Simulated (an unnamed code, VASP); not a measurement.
# Ga8As3P5: VASP beside the unnamed code, part 3 of 3

One calculation is typed for both programs; each brings its own data sets. How far apart do they land? The cell is taken from a series of runs on this material, whose earlier steps may have relaxed, scaled, displaced or heated it; both programs get it as it stands.

VASP 6.6.1 and the unnamed code.

So far: The starting structure; the unnamed code: relaxation of cell and atoms, PBEsol, pair 1; VASP: relaxation of cell and atoms, PBEsol, pair 1; Side by side; the unnamed code: relaxation of cell and atoms, PBEsol, pair 2.

## 6. VASP: relaxation of cell and atoms, PBEsol, pair 2

Level of this step: PBEsol; plane waves and PAW (As, Ga_d, P) (VASP).

The same cell, functional, mesh and smearing now go to VASP, with its own data sets.

INCAR reads:

```
SYSTEM = Ga8As5P3
PREC = Accurate
ENCUT = 500
EDIFF = 1E-07
NELM = 120
ISMEAR = -1
SIGMA = 0.02
LREAL = .FALSE.
ALGO = Normal
GGA = PS
NBANDS = 89
LORBIT = 11
LWAVE = .FALSE.
LCHARG = .FALSE.
ISIF = 3
IBRION = 2
NSW = 80
EDIFFG = -0.005
LASPH = .TRUE.
GGA_COMPAT = .FALSE.
NELMIN = 4
EFERMI = MIDGAP
KPAR = 4
```

POSCAR reads:

```
Ga8As5P3
1.0
    0.0000000000      5.5768750000      5.5768750000
    5.5768750000      0.0000000000      5.5768750000
    5.5768750000      5.5768750000      0.0000000000
As Ga P
5 8 3
Direct
    0.3750000000      0.8750000000      0.8750000000
    0.8750000000      0.3750000000      0.3750000000
    0.8750000000      0.3750000000      0.8750000000
    0.8750000000      0.8750000000      0.3750000000
    0.8750000000      0.8750000000      0.8750000000
    0.0000000000      0.0000000000      0.0000000000
    0.0000000000      0.0000000000      0.5000000000
    0.0000000000      0.5000000000      0.0000000000
    0.0000000000      0.5000000000      0.5000000000
    0.5000000000      0.0000000000      0.0000000000
    0.5000000000      0.0000000000      0.5000000000
    0.5000000000      0.5000000000      0.0000000000
    0.5000000000      0.5000000000      0.5000000000
    0.3750000000      0.3750000000      0.3750000000
    0.3750000000      0.3750000000      0.8750000000
    0.3750000000      0.8750000000      0.3750000000
```

KPOINTS reads:

```
Automatic mesh
0
Gamma
4 4 4
0 0 0
```

The projector-augmented-wave data sets are As, Ga_d and P (PBE family, release 64).

On the command line:

```
$ mpirun -np 4 vasp_std
```

Numbers of over 12 decimals in the logs are rounded to 6 here.

The log of the run:

```text
[banner, memory and clock lines left out]
running    4 mpi-ranks, on    1 nodes
[...]
[... a notice as in an earlier step ...]

 LDA part: xc-table for (Slater+PW92), standard interpolation
 POSCAR, INCAR and KPOINTS ok, starting setup
[...]
entering main loop
       N       E                     dE             d eps       ncg     rms          rms(c)
DAV:   1     0.152440322920E+04    0.15244E+04   -0.59313E+04  2515   0.229E+03
DAV:   2     0.265207781779E+03   -0.12592E+04   -0.12042E+04  2378   0.669E+02
DAV:   3    -0.465801193662E+02   -0.31179E+03   -0.28959E+03  2834   0.214E+02
DAV:   4    -0.750374080682E+02   -0.28457E+02   -0.27915E+02  2704   0.623E+01
[...]
DAV:  15    -0.749349210486E+02   -0.36100E-06   -0.58750E-06  2864   0.338E-02    0.222E-03
DAV:  16    -0.749349212707E+02   -0.22205E-06   -0.14717E-06  2556   0.101E-02    0.733E-04
DAV:  17    -0.749349212518E+02    0.18947E-07   -0.22498E-07  1848   0.764E-03
   1 F= -.74934921E+02 E0= -.74934921E+02  d E =-.749349E+02
[... from here on, the cycles between the ionic steps are left out ...]
   2 F= -.75037097E+02 E0= -.75037097E+02  d E =-.102175E+00
   3 F= -.75052182E+02 E0= -.75052182E+02  d E =-.117261E+00
   4 F= -.75055067E+02 E0= -.75055067E+02  d E =-.288557E-02
   5 F= -.75055167E+02 E0= -.75055167E+02  d E =-.298537E-02
   6 F= -.75055759E+02 E0= -.75055759E+02  d E =-.591834E-03
 trial-energy change:   -0.000592  1 .order   -0.000601   -0.001114   -0.000087
 step:   1.1751(harm=  1.1696)  dis= 0.00214  next Energy=   -75.055763 (dE=-0.596E-03)
 reached required accuracy - stopping structural energy minimisation
```

From OUTCAR (step 6):

```text
  Total        0.0219499      0.0219499      0.0219499     -0.0031730      0.0031730     -0.0031730
  in kB        0.1013738      0.1013738      0.1013738     -0.0146540      0.0146540     -0.0146540
  external PRESSURE =       0.1013738 kB  Pullay stress =       0.0000000 kB

 POSITION                                       TOTAL-FORCE (eV/Angst)
 -----------------------------------------------------------------------------------
      9.75594      6.97349      6.97349         0.001087     -0.001087     -0.001087
      4.18310      6.96985      6.96985         0.001527     -0.001527     -0.001527
      6.97221      9.75721      6.97193         0.002454     -0.002454     -0.001098
      6.97221      6.97193      9.75721         0.002454     -0.001098     -0.002454
      9.75749      9.75721      9.75721         0.001098     -0.002454     -0.002454
     11.15144      5.57799      5.57799        -0.002629      0.002629      0.002629
      8.33706      2.81589      5.60753         0.001315     -0.001315      0.001455
      8.33706      5.60753      2.81589         0.001315      0.001455     -0.001315
      5.54542      2.81589      2.81589        -0.001455     -0.001315     -0.001315
      0.05549      2.78681      2.78681        -0.001801     -0.000426     -0.000426
      2.78967      5.52099      2.78681         0.000426      0.001801     -0.000426
      2.78967      2.78681      5.52099         0.000426     -0.000426      0.001801
      5.60241      5.55054      5.55054        -0.001873      0.001873      0.001873
      4.18145      4.18325      4.18325         0.000573      0.002458      0.002458
      6.96970      6.97150      4.18325        -0.002458     -0.000573      0.002458
      6.96970      4.18325      6.97150        -0.002458      0.002458     -0.000573
 -----------------------------------------------------------------------------------
    total drift:                                0.000933     -0.000940     -0.000939

  FREE ENERGIE OF THE ION-ELECTRON SYSTEM (eV)
  ---------------------------------------------------
  free  energy   TOTEN  =       -75.0557590457 eV

  energy  without entropy=      -75.0557590457  energy(sigma->0) =      -75.05575905

[... 2 parts as in an earlier step ...]

[... 2 further parts left out ...]
[key lines of the parts left out:]
E-fermi :   4.5571
```

## 7. Side by side

What differs besides the data sets and the points named for the pairs above, as far as they apply: the data sets hold 194 valence electrons in the unnamed code (on its PAW soft_1 files) and 144 in VASP. Total energies have different zeros and are not compared.

Both answers:

| quantity | unnamed code | VASP | difference |
| --- | --- | --- | --- |
| volume (Å³) | 346.64 | 346.91 | -0.08 % |
| edge a after relaxation, in the typed setting (Å) | 7.886 | 7.888 | -0.03 % |
| edge b after relaxation, in the typed setting (Å) | 7.884 | 7.886 | -0.03 % |

## 8. VASP: relaxation of cell and atoms, PBEsol, pair 3

The relaxed volume is the usual yardstick between codes: in a stiff, nearly cubic crystal its relative difference is about their pressure difference at one cell divided by the bulk modulus. Its start cell is another than that of the pair before, and may be another structure of the material.

Edit INCAR of step 6 so:

```diff
@@ -1,2 +1,2 @@
-SYSTEM = Ga8As5P3
+SYSTEM = Ga4AsP3
 PREC = Accurate
```

POSCAR reads:

```
Ga4AsP3
1.0
    0.0000000000      5.5007500000      5.5007500000
    5.5007500000      0.0000000000      5.5007500000
    5.5007500000      5.5007500000      0.0000000000
As Ga P
2 8 6
Direct
    0.8750000000      0.8750000000      0.3750000000
    0.8750000000      0.8750000000      0.8750000000
    0.0000000000      0.0000000000      0.0000000000
    0.0000000000      0.0000000000      0.5000000000
    0.0000000000      0.5000000000      0.0000000000
    0.0000000000      0.5000000000      0.5000000000
    0.5000000000      0.0000000000      0.0000000000
    0.5000000000      0.0000000000      0.5000000000
    0.5000000000      0.5000000000      0.0000000000
    0.5000000000      0.5000000000      0.5000000000
    0.3750000000      0.3750000000      0.3750000000
    0.3750000000      0.3750000000      0.8750000000
    0.3750000000      0.8750000000      0.3750000000
    0.3750000000      0.8750000000      0.8750000000
    0.8750000000      0.3750000000      0.3750000000
    0.8750000000      0.3750000000      0.8750000000
```

KPOINTS is that of step 6.

On the command line:

```
$ mpirun -np 4 vasp_std
```

The log of the run:

```text
[... set-up lines as in an earlier step ...]
 entering main loop
       N       E                     dE             d eps       ncg     rms          rms(c)
DAV:   1     0.152678254593E+04    0.15268E+04   -0.59805E+04  3613   0.232E+03
DAV:   2     0.274370347122E+03   -0.12524E+04   -0.11943E+04  3228   0.686E+02
DAV:   3    -0.494764602140E+02   -0.32385E+03   -0.30403E+03  4002   0.218E+02
DAV:   4    -0.775366406956E+02   -0.28060E+02   -0.27548E+02  3655   0.632E+01
[...]
DAV:  15    -0.774796157741E+02   -0.83180E-06   -0.10364E-05  4381   0.331E-02    0.216E-03
DAV:  16    -0.774796160037E+02   -0.22963E-06   -0.25410E-06  3752   0.167E-02    0.788E-04
DAV:  17    -0.774796161030E+02   -0.99339E-07   -0.63094E-07  3308   0.783E-03
   1 F= -.77479616E+02 E0= -.77479616E+02  d E =-.774796E+02
[...]
2 F= -.77576446E+02 E0= -.77576446E+02  d E =-.968296E-01
[...]
3 F= -.77584594E+02 E0= -.77584594E+02  d E =-.104978E+00
[...]
4 F= -.77585897E+02 E0= -.77585897E+02  d E =-.130273E-02
[...]
5 F= -.77585898E+02 E0= -.77585898E+02  d E =-.130373E-02
[...]
6 F= -.77586098E+02 E0= -.77586098E+02  d E =-.199839E-03
 trial-energy change:   -0.000200  1 .order   -0.000208   -0.000481    0.000064
 step:   0.9421(harm=  0.9536)  dis= 0.00089  next Energy=   -77.586102 (dE=-0.204E-03)
 reached required accuracy - stopping structural energy minimisation
```

OUTCAR, selected parts (step 8):

```text
  Total        0.0327600      0.0327600      0.0426702      0.0015909     -0.0000000      0.0000000
  in kB        0.1584155      0.1584155      0.2063373      0.0076930     -0.0000000      0.0000000
  external PRESSURE =       0.1743894 kB  Pullay stress =       0.0000000 kB

 POSITION                                       TOTAL-FORCE (eV/Angst)
 -----------------------------------------------------------------------------------
      6.86405      6.86405      9.60946        -0.000000     -0.000000      0.003271
      9.60967      9.60967      9.60946        -0.000000     -0.000000      0.003271
      5.49124      5.49124      0.05408        -0.000000     -0.000000      0.000553
      2.74562      2.74562      0.05408        -0.000000     -0.000000      0.000553
      2.71784      0.02779      2.72158        -0.000912      0.000912      0.000668
      5.46346      2.77341      2.72158        -0.000912      0.000912      0.000668
      0.02779      2.71784      2.72158         0.000912     -0.000912      0.000668
      2.77341      5.46346      2.72158         0.000912     -0.000912      0.000668
      2.74562      2.74562      5.48905        -0.000000     -0.000000      0.001166
      5.49124      5.49124      5.48905        -0.000000     -0.000000      0.001166
      4.11843      4.11843      4.12054         0.000000      0.000000     -0.002558
      6.86405      6.86405      4.12054         0.000000      0.000000     -0.002558
      6.86297      4.11952      6.86646         0.000669     -0.000669     -0.001885
      9.60859      6.86514      6.86646         0.000669     -0.000669     -0.001885
      4.11952      6.86297      6.86646        -0.000669      0.000669     -0.001885
      6.86514      9.60859      6.86646        -0.000669      0.000669     -0.001885
 -----------------------------------------------------------------------------------
    total drift:                               -0.000015     -0.000015      0.000443

  FREE ENERGIE OF THE ION-ELECTRON SYSTEM (eV)
  ---------------------------------------------------
  free  energy   TOTEN  =       -77.5860976483 eV

  energy  without entropy=      -77.5860976483  energy(sigma->0) =      -77.58609765

[... 1 part as in an earlier step ...]

[... 3 further parts left out ...]
[key lines of the parts left out:]
E-fermi :   5.1110
```

The run keeps the 4 symmetry operations of its start, so it cannot find a distortion of lower symmetry.

## 9. The unnamed code: relaxation of cell and atoms, PBEsol, pair 3

The same cell, functional, mesh and smearing now go to the unnamed code.

The cell is taken from a series of runs on this material, whose earlier steps may have relaxed, scaled, displaced or heated it; both programs get it as it stands.

input.yaml reads:

```yaml
crystal:
  lattice:
    - [0.0, 5.50075, 5.50075]
    - [5.50075, 0.0, 5.50075]
    - [5.50075, 5.50075, 0.0]
  atoms:
    - { symbol: As, position: [0.875, 0.875, 0.375] }
    - { symbol: As, position: [0.875, 0.875, 0.875] }
    - { symbol: Ga, position: [0.0, 0.0, 0.0] }
    - { symbol: Ga, position: [0.0, 0.0, 0.5] }
    - { symbol: Ga, position: [0.0, 0.5, 0.0] }
    - { symbol: Ga, position: [0.0, 0.5, 0.5] }
    - { symbol: Ga, position: [0.5, 0.0, 0.0] }
    - { symbol: Ga, position: [0.5, 0.0, 0.5] }
    - { symbol: Ga, position: [0.5, 0.5, 0.0] }
    - { symbol: Ga, position: [0.5, 0.5, 0.5] }
    - { symbol: P, position: [0.375, 0.375, 0.375] }
    - { symbol: P, position: [0.375, 0.375, 0.875] }
    - { symbol: P, position: [0.375, 0.875, 0.375] }
    - { symbol: P, position: [0.375, 0.875, 0.875] }
    - { symbol: P, position: [0.875, 0.375, 0.375] }
    - { symbol: P, position: [0.875, 0.375, 0.875] }
kpoints:
  mp_grid: { grid: [4, 4, 4] }
scf:
  occupations: { method: fermi_dirac, width: 0.02 }
hamiltonian:
  xc: pbesol
  pseudopotentials: { kind: paw, paw: { folder: soft_1 }, xc_functional: pbe }
basis:
  ecutwfc: 600
output:
  forces: true
  stress: true
  write_density: true
  write_potential: true
  elf: true
  volumetric_format: npy
relax:
  f_tol: 0.005
  max_steps: 70
  cell: { stress_tol: 0.02, p_target: 0 }
```

On the command line:

```
$ dft run input.yaml --threads 4 --pin off --max-ram 10240MiB --backend cpu --events-out ev --progress --plain --runs-dir out
```

The log of the run:

```text
[...]
Crystal: 16 atoms, lattice volume = 332.886 Å³
Basis set: ecut = 600 eV, 11017 PW (Γ), exchange–correlation on 128×128×128 points (8 copies of the dense FFT grid, shifted against one another)
Bands: 99, of which v1, the nominal top of the filled ones, is band 82 counted from 1 (81 counted from 0)
Symmetry: 8 space group operations
[...]
- { symbol: Ga, position: [0.499662, 0.499662, 0.000337904] }
    - { symbol: Ga, position: [0.499662, 0.499662, 0.500338] }
    - { symbol: P, position: [0.375068, 0.375068, 0.374932] }
    - { symbol: P, position: [0.375068, 0.375068, 0.874932] }
    - { symbol: P, position: [0.375299, 0.874777, 0.374962] }
    - { symbol: P, position: [0.375299, 0.874777, 0.874962] }
    - { symbol: P, position: [0.874777, 0.375299, 0.374962] }
    - { symbol: P, position: [0.874777, 0.375299, 0.874962] }
[key lines of the parts left out:]
SCF converged after 5 iterations
Free energy (F): -44017.986057 eV
Fermi energy:    7.954243 eV
P = ⅓ Tr σ = -0.0003 GPa (-0.003 kbar)
```

Together with a second run for the bands and any earlier pass of the relaxation (not shown), it took 4 min on 4 threads of Arm Neoverse V2, shared host.

## 10. Side by side

What differs besides the data sets and the points named for the pairs above, as far as they apply: the data sets hold 164 valence electrons in the unnamed code (on its PAW soft_1 files) and 144 in VASP. Total energies have different zeros and are not compared.

Compared:

| quantity | unnamed code | VASP | difference |
| --- | --- | --- | --- |
| volume (Å³) | 331.49 | 331.33 | +0.05 % |
| edge a after relaxation, in the typed setting (Å) | 7.769 | 7.767 | +0.02 % |
| edge c after relaxation, in the typed setting (Å) | 7.767 | 7.766 | +0.02 % |

## 11. Outcome

```yaml
difference_in_volume_relaxation_of_cell_and_atoms_pbesol_pair_1: -0.049 %
difference_in_volume_relaxation_of_cell_and_atoms_pbesol_pair_2: -0.078 %
difference_in_volume_relaxation_of_cell_and_atoms_pbesol_pair_3: 0.048 %
```

**Reading.** The difference in volume is -0.078 % (relaxation of cell and atoms, PBEsol, pair 2), within the 1.2 % picked in this series as the mark of a large difference, as far as the stopping tolerances let one tell. The data sets hold unlike numbers of valence electrons (174 in the unnamed code and 144 in VASP, 194 in the unnamed code and 144 in VASP and 164 in the unnamed code and 144 in VASP), so part of the differences may come from the potentials. 2 further pairs of this series are not shown here. How closely two codes agree says nothing of how well the functional describes the real material.

[Lines on the potential files, build, host, timing and source positions are cut from VASP's logs without a mark.]

[Logs are printed without paths, hosts, clocks, repeated set-up lines and the standing remarks that a program may print on its own settings, such as how far it seeks lower states.]

[Hosts, paths, dates, database ids (printed as entryN), source tags and the programs' standing remarks are cut or masked in the printed files.]

[VASP runs that did not converge can be left out without a line of their own.]
